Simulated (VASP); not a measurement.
Here is the system:

```yaml
crystal:
  lattice:
    - [4.04573, 0.00000, 0.00000]
    - [0.00000, 4.04573, 0.00000]
    - [0.00000, 0.00000, 4.04573]
  atoms:
    - { symbol: Tl, position: [0.00000, 0.00000, 0.00000] }
    - { symbol: Br, position: [0.50000, 0.50000, 0.50000] }
```

Method: PBE GGA, VASP's PBE PAW potentials (set 64) (plane waves; VASP). Run with 480 eV cut-off, 6×6×6 Γ-centred mesh, Gaussian smearing of 0.050 eV, potentials Tl_d Br.

Each relaxation starts from this cell; other phases were not tried.

Problem. The cell is relaxed at 2 GPa. What happens?

Solution. The volume per atom goes from 33.11 to 30.66 Å³ (-7.4 %), and the cell becomes a = b = c = 3.9432 Å, α = β = γ = 90.00°, space group Pm-3m. The gap on the mesh goes from 1.99 to 1.78 eV.

Problem. The cell is relaxed at 10 GPa. What happens?

Solution. The volume per atom goes from 33.11 to 25.65 Å³ (-22.5 %), and the cell becomes a = 3.716 Å, b = 3.716 Å, c = 3.716 Å, α = 90.00°, β = 90.00°, γ = 90.00°, space group Pm-3m. The gap on the mesh goes from 1.99 to 1.06 eV.

Failed runs are left out, and for metals the shear rows, which the mesh's noise covers.

The compound is TlBr in the CsCl type structure.
